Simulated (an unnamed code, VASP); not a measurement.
**PtS2 in two plane-wave programs**

Aim: how closely do two programs agree when they are given the same cell, functional and k mesh? Of the first pair: The structure shown is the start of the unnamed-code relaxation below; VASP solves that cell, so the two are compared at the walk's first step.

Calculated with the unnamed code; plane waves, with VASP 6.6.1 beside it; PBE.

### 1. Starting point

The cell holds 3 atoms: 1 Pt and 2 S. Cell: a = 3.520 Å, b = 3.520 Å, c = 30.000 Å, α = 90.0°, β = 90.0°, γ = 120.0°. Vacuum lies along c. The height across the vacuum is the one that the program set for its solve, not the one typed.

### 2. The unnamed code: relaxation, PBE

The unnamed code runs on its PAW soft_1 files.

The two programs are compared at the cell with which this relaxation starts, whose forces are those of its first step.

The input, input.yaml:

```yaml
crystal:
  lattice:
    - [3.52, 0.0, 0.0]
    - [-1.76, 3.04841, 0.0]
    - [0.0, 0.0, 20.0]
  atoms:
    - { symbol: Pt, position: [0.333333, 0.666667, 0.5] }
    - { symbol: S, position: [0.666667, 0.333333, 0.5775] }
    - { symbol: S, position: [0.666667, 0.333333, 0.4225] }
  periodic: [true, true, false]
kpoints:
  mp_grid: { grid: [6, 6, 1] }
hamiltonian:
  xc: pbe
  pseudopotentials: { kind: paw, paw: { folder: soft_1 } }
scf:
  occupations: { method: gaussian, width: 0.1 }
output:
  forces: true
  stress: true
  eigenvalues: true
relax:
  adjacent_minimum: "off"
  f_tol: 0.05
  max_steps: 80
  cell: { stress_2d_tol: 0.02 }
```

The run is started by

```
> dft run input.yaml --threads 4 --pin off --max-ram 16384MiB --backend cpu --events-out ev --progress --plain --runs-dir out
```

Numbers of over 12 decimals in the logs are rounded to 6 here.

Output:

```text
Warning: crystal.periodic: the lattice vector that does not repeat stood 0.000° off the slab's normal, 20.000 Å along it as the deck builds it. The run solves the slab on a vector along the normal, 30.000 Å long, with every atom where it was (on the deck's vector they left 16.90 Å outside them, and the widest stretch free of ions among them is 1.55 Å). A fractional position that the run reports is one of the run's ce [...]
Warning: the atoms were moved onto the symmetric positions of the space group found under crystal.symmetry.tolerance 1.0e-5 (fractional; no operation is sought that the atoms, as they stand in a round, miss by more than twice it, and no atom is moved by as much as it), and the run uses the moved positions. Before a round's move an operation carried an atom to 4.69e-6 Å from where it should land, the largest such dist [...]
[...]
SCF iter   4: F=—  HF=-14328.152414 eV  |F-HF|=—  |Δ(HF+E_count)|=   4.43e-5  Δρ=1.06e-4  dr2=1.05e-4  ethr=1.21e-6  ⟨swp⟩=3.1  Hψ=236  notcnv=0
SCF iter   5: F=—  HF=-14328.152514 eV  |F-HF|=—  |Δ(HF+E_count)|=   9.97e-5  Δρ=3.56e-5  dr2=1.12e-5  ethr=3.50e-7  ⟨swp⟩=1.9  Hψ=175  notcnv=0
SCF iter   6: F=-14328.152514 eV  HF=-14328.152514 eV  |F-HF|=1.13e-7  |Δ(HF+E_count)|=   4.82e-7  Δρ=7.85e-6  dr2=2.75e-7  ethr=1.00e-9  ⟨swp⟩=12.6  Hψ=1116  notcnv=0
SCF 3 converged in 6 iterations: F = -14328.152514 eV  dr2 = 2.75e-7
relax step   3: F+E_penalty+E_count = -14328.15251427 eV  Δ(F+E_penalty+E_count) = -1.924e-2 eV  max|allowed force component| = 7.431e-2 eV/Å  Δτ_max = 0.0504 Å  P = -0.594 N/m  Ω = 314.848 Å³  energy of the carried Pulay correction = +2.182e-4 eV  fix = [c, alpha, beta]  reactions: c -0.000 N/m  (6 SCF iters, dr2 threshold 3.00e-7 eV, accepted)
[...]
relax step   4: F+E_penalty+E_count = -14328.15412995 eV  Δ(F+E_penalty+E_count) = -1.616e-3 eV  max|allowed force component| = 8.827e-3 eV/Å  Δτ_max = 0.0009 Å  P = -0.163 N/m  Ω = 312.792 Å³  energy of the carried Pulay correction = +2.826e-4 eV  fix = [c, alpha, beta]  reactions: c -0.000 N/m  (5 SCF iters, dr2 threshold 3.00e-7 eV, accepted)
[...]
relax step   5: F+E_penalty+E_count = -14328.15434121 eV  Δ(F+E_penalty+E_count) = -2.113e-4 eV  max|allowed force component| = 9.105e-4 eV/Å  Δτ_max = 0.0030 Å  P = +0.005 N/m  Ω = 311.598 Å³  energy of the carried Pulay correction = +3.202e-4 eV  fix = [c, alpha, beta]  reactions: c +0.000 N/m  (6 SCF iters, dr2 threshold 3.88e-8 eV, accepted)
[...]
relax step   6: F+E_penalty+E_count = -14328.15393031 eV  Δ(F+E_penalty+E_count) = +4.109e-4 eV  max|allowed force component| = 1.195e-3 eV/Å  Δτ_max = 0.0000 Å  P = +0.010 N/m  Ω = 311.598 Å³  fix = [c, alpha, beta]  reactions: c +0.000 N/m  stress off target by 9.92e-3 N/m on what of the cell is left free  SCF on the basis re-selected at this cell (its energy is not comparable with the rows above)  (7 SCF iters)
basis re-selected at this cell: Δ(F+E_penalty+E_count) = +4.109e-4 eV, ΔP = +0.005 N/m vs the last step (what re-selecting the basis moved, of the pressure what is left beyond the Pulay correction that the steps carried, after the strain that the cell walked since its last selection, with what the two solves' SCF thresholds leave and, on support functions, any second-order correction that the steps lacked; it is no m [...]
SCF converged after 7 iterations
Free energy (F): -14328.153930 eV
Harris-Foulkes:  -14328.153930 eV  (|F-HF|=1.64e-11)
Internal energy: -14328.134230 eV  (E = F + TS)
E sigma→0 (E₀):  -14328.144080 eV
Entropy (-TS):   -0.019701 eV (-6.567 meV/atom)
Fermi energy:    -5.311540 eV
--- Per-component energies (eV) ---
  E_band       = -800.056331
  E_kinetic    = 802.908219
  E_local      = -52028.716537  (includes V_loc(G=0)·N_el)
  E_nonlocal   = 273.163333
  E_hartree    = 25461.049025
  E_xc         = -407.169215
  E_vxc        = -432.875203  (∫ρ·V_xc dr)
  E_paw        = -10700.672122  (= ΣΔE_a)
  E_vpaw       = -336.635285  (= ΣTr[D̂ρ^β])
  E_aug_tail   = 0.001118  (compensation charges beyond the density's cutoff)
  E_ewald      = 22271.301950
  E_smearing   = -0.019701  (= −TS)
  E_closure    = 0.000000  (closes the sum)
  Σ components = -14328.153930   (vs F -14328.153930, Δ=0.00e0)
--- Forces (eV/Å), atoms counted from 1 ---
  atom   1  Pt     0.00000000     0.00000000     0.00000000
  atom   2  S      0.00000000    -0.00000000     0.00119526
  atom   3  S      0.00000000    -0.00000000    -0.00119526
  max |Σ_I F_I| component: 1.11e-16 eV/Å
--- 2D stress c σ (N/m, compression-positive) ---
        0.009924       0.000000       0.000000
       -0.000000       0.009924       0.000000
        0.000000       0.000000       0.000000
  P = ½ c Tr σ = 0.0099 N/m
--- Band table (eV; the first three rows and the last of 7) ---
  k-point 0: bands = ["-104.4892", "-58.8639", "-58.5203", "-58.5203", "-20.3907", "-18.4803", "-11.8866", "-10.6199", "-10.6199", "-9.8673", "-9.8673", "-7.6677", "-6.9563", "-4.9373", "-4.9373", "-4.5763", "-4.5763", "-2.1288", "-0.4456"]
  k-point 1: bands = ["-104.4890", "-58.8630", "-58.5273", "-58.5221", "-20.1101", "-18.3815", "-11.6280", "-10.9506", "-10.3156", "-10.1251", "-10.1023", "-8.0488", "-6.8293", "-5.4058", "-5.3361", "-5.1048", "-4.6225", "-0.9416", "-0.0321"]
  k-point 2: bands = ["-104.4887", "-58.8612", "-58.5413", "-58.5257", "-19.4723", "-18.1670", "-11.9076", "-10.7210", "-10.5588", "-10.5104", "-9.5376", "-8.7040", "-7.5723", "-6.3126", "-6.1627", "-4.7612", "-4.1099", "-0.8865", "0.7078"]
  k-point 6: bands = ["-104.4885", "-58.8598", "-58.5416", "-58.5385", "-18.9252", "-17.9707", "-11.8086", "-11.5322", "-10.3208", "-10.2649", "-8.9707", "-8.8001", "-8.5525", "-8.2578", "-5.8200", "-4.5763", "-4.1029", "-0.2894", "0.0747"]
--- Relaxed structure (5 steps of the walk, 5 accepted, 1 SCFs on fresh bases) ---
  F+E_penalty+E_count = -14328.15393031 eV   max|allowed force component| = 1.195e-3 eV/Å   (the final SCF, on the basis selected at the relaxed cell)
  cell:  # Å, volume = 311.5976 Å³
    - [3.463148, 0.0, 0.0]
    - [-1.731574, 2.999174, 0.0]
    - [0.0, 0.0, 30.0]
  atoms:
    - { symbol: Pt, position: [0.333333, 0.666667, 0.333333] }
    - { symbol: S, position: [0.666667, 0.333333, 0.380305] }
    - { symbol: S, position: [0.666667, 0.333333, 0.286362] }
```

The job ended after 9.1 s (4 threads of Arm Neoverse V1, shared host; peak memory 0.54 GiB).

### 3. VASP: single point, PBE, start cell, pair 1

The same cell, functional, mesh and smearing now go to VASP, with its own data sets.

Lines of VASP's logs that name or quote its potential files are left out.

The input, INCAR:

```
SYSTEM = PtS2
PREC = Accurate
ENCUT = 400
EDIFF = 1E-06
NELM = 120
ISMEAR = 0
SIGMA = 0.1
LREAL = .FALSE.
ALGO = Normal
GGA = PE
NBANDS = 17
LASPH = .TRUE.
LORBIT = 11
LWAVE = .FALSE.
LCHARG = .FALSE.
ISIF = 2
LDIPOL = .TRUE.
IDIPOL = 3
DIPOL = 0.5 0.5 0.333
LVHAR = .TRUE.
GGA_COMPAT = .FALSE.
NELMDL = -8
KPAR = 2
```

The input, POSCAR:

```
PtS2
1.0
    3.5200000000      0.0000000000      0.0000000000
   -1.7600000000      3.0484100000      0.0000000000
    0.0000000000      0.0000000000     30.0000000000
Pt S
1 2
Direct
    0.3333332787      0.6666665573      0.3333333333
    0.6666667213      0.3333334427      0.3850000000
    0.6666667213      0.3333334427      0.2816666667
```

The input, KPOINTS:

```
Automatic mesh
0
Gamma
6 6 1
0 0 0
```

PAW data sets: Pt and S (PBE family, release 64).

The run is started by

```
> mpirun -np 2 vasp_std
```

Output:

```text
[banner, memory and clock lines left out]
running    2 mpi-ranks, on    1 nodes
 distrk:  each k-point on    1 cores,    2 groups
 distr:  one band on    1 cores,    1 groups

 POSCAR found type information on POSCAR PtS
 POSCAR found :  2 types and       3 ions
 LDA part: xc-table for (Slater+PW92), standard interpolation
 POSCAR, INCAR and KPOINTS ok, starting setup
 FFT: planning ... GRIDC
 FFT: planning ... GRID_SOFT
 FFT: planning ... GRID
 WAVECAR not read
 entering main loop
       N       E                     dE             d eps       ncg     rms          rms(c)
DAV:   1     0.157513250226E+03    0.15751E+03   -0.60771E+03   238   0.739E+02
DAV:   2     0.325577403441E+01   -0.15426E+03   -0.14483E+03   383   0.153E+02
DAV:   3    -0.140571925355E+02   -0.17313E+02   -0.17127E+02   287   0.661E+01
DAV:   4    -0.144129123363E+02   -0.35572E+00   -0.35437E+00   320   0.113E+01
DAV:   5    -0.144193891160E+02   -0.64768E-02   -0.64757E-02   321   0.147E+00
DAV:   6    -0.144196659019E+02   -0.27679E-03   -0.27678E-03   330   0.289E-01
DAV:   7    -0.144196751124E+02   -0.92105E-05   -0.92109E-05   314   0.423E-02
DAV:   8    -0.144196756915E+02   -0.57905E-06   -0.57897E-06   330   0.943E-03    0.140E+01
DAV:   9    -0.140649930202E+02    0.35468E+00   -0.71615E+00   322   0.248E+01    0.122E+01
DAV:  10    -0.133497596132E+02    0.71523E+00   -0.24799E+00   289   0.155E+01    0.508E+00
DAV:  11    -0.133589313252E+02   -0.91717E-02   -0.26860E-01   291   0.299E+00    0.118E+00
DAV:  12    -0.133402182014E+02    0.18713E-01   -0.43223E-02   285   0.191E+00    0.417E-01
DAV:  13    -0.133402040764E+02    0.14125E-04   -0.83017E-03   300   0.509E-01    0.977E-02
DAV:  14    -0.133401981024E+02    0.59740E-05   -0.29733E-04   317   0.148E-01    0.585E-02
DAV:  15    -0.133401907941E+02    0.73082E-05   -0.17520E-05   276   0.295E-02    0.342E-02
DAV:  16    -0.133401852116E+02    0.55825E-05   -0.34153E-05   291   0.308E-02    0.185E-02
DAV:  17    -0.133401861967E+02   -0.98503E-06   -0.93168E-06   293   0.194E-02
   1 F= -.13340186E+02 E0= -.13330565E+02  d E =-.192415E-01
```

OUTCAR, selected parts (step 3):

```text
ion  position               nearest neighbor table
   1  0.333  0.667  0.333-   3 2.56   3 2.56   2 2.56   2 2.56   3 2.56   2 2.56
   2  0.667  0.333  0.385-   1 2.56   1 2.56   1 2.56
   3  0.667  0.333  0.282-   1 2.56   1 2.56   1 2.56

  LATTYP: Found a hexagonal cell.
 ALAT       =     3.5200000000
 C/A-ratio  =     8.5227272727

 Subroutine GETGRP returns: Found 12 space group operations
 (whereof  6 operations were pure point group operations)

The static configuration has the point symmetry C_3v.
 The point group associated with its full space group is D_3h.

 Found      7 irreducible k-points:

   k-points           NKPTS =      7   k-points in BZ     NKDIM =      7   number of bands    NBANDS=     17

   dimension x,y,z NGX =    24 NGY =   24 NGZ =  196
   dimension x,y,z NGXF=    48 NGYF=   48 NGZF=  392

   ENCUT  =  400.0 eV  29.40 Ry    5.42 a.u.   5.74  5.74 48.92*2*pi/ulx,y,z

   NELECT =      22.0000    total number of electrons

 k-points in reciprocal lattice and weights: Automatic mesh
   0.00000000  0.00000000  0.00000000       0.028
   0.16666667 -0.00000000  0.00000000       0.167
   0.33333333  0.00000000  0.00000000       0.167
   0.50000000  0.00000000  0.00000000       0.083
   0.16666667  0.16666667  0.00000000       0.167
   0.33333333  0.16666667  0.00000000       0.333
   0.33333333  0.33333333  0.00000000       0.056

 dipolmoment           0.000000      0.000000     -0.000004 electrons x Angstroem

 average (electrostatic) potential at core
       1 -77.7888       2 -95.7019       3 -95.7019

 E-fermi :  -3.4494

 k-point     1 :       0.0000    0.0000    0.0000
  band No.  band energies     occupation
    ...
      5      -7.6087      2.00000
      6      -7.1830      2.00000
      7      -7.1829      2.00000
      8      -5.7426      2.00000
      9      -5.1916      2.00000
     10      -3.0228      0.00000
     11      -3.0228      0.00000
     12      -2.8144      0.00000
     13      -2.8144      0.00000
     14      -0.2282      0.00000
    ...

 k-point     2 :       0.1667   -0.0000    0.0000
  band No.  band energies     occupation
    ...
      7      -7.3463      2.00000
      8      -6.0106      2.00000
      9      -5.0192      2.00000
     10      -3.5205      1.68544
     11      -3.4670      1.19740
     12      -3.2214      0.00126
     13      -2.7986      0.00000
     14       0.7582      0.00000
     15       2.0627      0.00000
     16       2.0866      0.00000
    ...

 k-point     3 :       0.3333    0.0000    0.0000
  band No.  band energies     occupation
    ...
      7      -6.6828      2.00000
      8      -6.3541      2.00000
      9      -5.6727      2.00000
     10      -4.1924      2.00000
     11      -4.0511      2.00000
     12      -3.0280      0.00000
     13      -2.4483      0.00000
     14       0.7953      0.00000
     15       2.5670      0.00000
     16       3.2420      0.00000
    ...

  Total       -3.8498364     -3.8498378     -5.1016946      0.0000000      0.0000000      0.0000000
  in kB      -19.1608846    -19.1608919    -25.3914639      0.0000000      0.0000000      0.0000000
  external PRESSURE =     -21.2377468 kB  Pullay stress =       0.0000000 kB

  energy-cutoff  :      400.00
  volume of cell :      321.91
      direct lattice vectors                 reciprocal lattice vectors
     3.520000000  0.000000000  0.000000000     0.284090909  0.164019932  0.000000000
    -1.760000000  3.048410000  0.000000000     0.000000000  0.328039863  0.000000000
     0.000000000  0.000000000 30.000000000     0.000000000  0.000000000  0.033333333

 POSITION                                       TOTAL-FORCE (eV/Angst)
 -----------------------------------------------------------------------------------
      0.00000      2.03227     10.00000        -0.000000      0.000000     -0.000000
      1.76000      1.01614     11.55000         0.000000      0.000000     -1.643044
      1.76000      1.01614      8.45000         0.000000      0.000000      1.643044
 -----------------------------------------------------------------------------------
    total drift:                                0.000000     -0.000260     -0.000003

  FREE ENERGIE OF THE ION-ELECTRON SYSTEM (eV)
  ---------------------------------------------------
  free  energy   TOTEN  =       -13.3401861967 eV

  energy  without entropy=      -13.3209446721  energy(sigma->0) =      -13.33056543

 vacuum level on the upper side and lower side of the slab         2.073         2.073

 total charge
# of ion       s       p       d       tot
------------------------------------------
    1        0.570   0.513   7.927   9.011
    2        1.385   2.143   0.000   3.528
    3        1.385   2.143   0.000   3.528
--------------------------------------------------
tot          3.341   4.800   7.927  16.068

[... 3 further parts left out ...]
```

The run ends at a pressure of -2.12 GPa, with forces up to 1.6 eV/Å.

### 4. Side by side

Known differences besides the potentials themselves: the unnamed code cuts the interaction across the vacuum, VASP repeats the sheet with a dipole correction (LDIPOL); the data sets hold 30 valence electrons in the unnamed code (on its PAW soft_1 files) and 22 in VASP; the unnamed code takes its cutoff from its data sets, VASP runs at 400 eV. Total energies have different zeros and are not compared.

Forces (eV/Å; atoms numbered as in POSCAR):

| atom | unnamed code x, y, z | VASP x, y, z |
| --- | --- | --- |
| Pt1 | 0.000, 0.000, 0.000 | 0.000, 0.000, 0.000 |
| S2 | 0.000, 0.000, -1.618 | 0.000, 0.000, -1.643 |
| S3 | 0.000, 0.000, 1.618 | 0.000, 0.000, 1.643 |

The forces differ by 12 meV/Å r.m.s., which is 1.5 % of the r.m.s. force of 0.775 eV/Å (both taken over all components). Where the cell holds vacuum, a pressure given here is an average over it and none of the material.

### 5. The unnamed code: relaxation, PBE

This run makes the geometry at which the two programs are then compared.

The structure compared here is the end of the unnamed-code relaxation.

This is the run of step 2 again, met here at its other cell.

### 6. VASP: single point, PBE, relaxed cell, pair 2

The same cell, functional, mesh and smearing now go to VASP, with its own data sets.

INCAR is that of step 3.

The input, POSCAR:

```
PtS2
1.0
    3.4631482744      0.0000000000      0.0000000000
   -1.7315741372      2.9991743827      0.0000000000
    0.0000000000      0.0000000000     30.0000000000
Pt S
1 2
Direct
    0.3333333333      0.6666666667      0.3333333333
    0.6666666667      0.3333333333      0.3803046162
    0.6666666667      0.3333333333      0.2863620505
```

KPOINTS is that of step 3.

The run is started by

```
> mpirun -np 2 vasp_std
```

Output:

```text
[... set-up lines as in an earlier step ...]
 entering main loop
       N       E                     dE             d eps       ncg     rms          rms(c)
DAV:   1     0.163303637986E+03    0.16330E+03   -0.62608E+03   238   0.748E+02
DAV:   2     0.288191275667E+01   -0.16042E+03   -0.15302E+03   396   0.157E+02
DAV:   3    -0.143722223556E+02   -0.17254E+02   -0.17151E+02   288   0.665E+01
DAV:   4    -0.147089954034E+02   -0.33677E+00   -0.33457E+00   322   0.108E+01
[...]
DAV:  21    -0.136641190288E+02   -0.13449E-05   -0.74552E-08   228   0.129E-03    0.885E-04
DAV:  22    -0.136641216136E+02   -0.25848E-05   -0.17978E-07   212   0.130E-03    0.132E-03
DAV:  23    -0.136641218430E+02   -0.22933E-06   -0.10931E-08   255   0.577E-04
   1 F= -.13664122E+02 E0= -.13654288E+02  d E =-.196672E-01
```

From OUTCAR (step 6):

```text
  Total       -0.1150325     -0.1150325     -0.1310731      0.0000000     -0.0000000      0.0000000
  in kB       -0.5914760     -0.5914760     -0.6739539      0.0000000     -0.0000000      0.0000000
  external PRESSURE =      -0.6189686 kB  Pullay stress =       0.0000000 kB

 POSITION                                       TOTAL-FORCE (eV/Angst)
 -----------------------------------------------------------------------------------
     -0.00000      1.99945     10.00000        -0.000000     -0.000000     -0.000000
      1.73157      0.99972     11.40914         0.000000      0.000000     -0.036618
      1.73157      0.99972      8.59086         0.000000      0.000000      0.036618
 -----------------------------------------------------------------------------------
    total drift:                               -0.000000      0.000000      0.000061

  FREE ENERGIE OF THE ION-ELECTRON SYSTEM (eV)
  ---------------------------------------------------
  free  energy   TOTEN  =       -13.6641218430 eV

  energy  without entropy=      -13.6444546825  energy(sigma->0) =      -13.65428826

[... 1 part as in an earlier step ...]

[... 2 further parts left out ...]
[key lines of the parts left out:]
E-fermi :  -3.1378
```

The run ends at a pressure of -0.06 GPa, with forces up to 0.037 eV/Å.

### 7. Differences

What differs besides the data sets and the points named for the pairs above, as far as they apply: the data sets hold 30 valence electrons in the unnamed code (on its PAW soft_1 files) and 22 in VASP. Total energies have different zeros and are not compared.

The largest component of a force difference here is 38 meV/Å. Where the cell holds vacuum, a pressure given here is an average over it and none of the material.

[end of part 1 of 2]

[Lines on the potential files, build, host, timing and source positions are cut from VASP's logs without a mark.]

[Logs are printed without paths, hosts, clocks, repeated set-up lines and the standing remarks that a program may print on its own settings, such as how far it seeks lower states.]

[Hosts, paths, dates, database ids (printed as entryN), source tags and the programs' standing remarks are cut or masked in the printed files.]

[VASP runs that did not converge can be left out without a line of their own.]
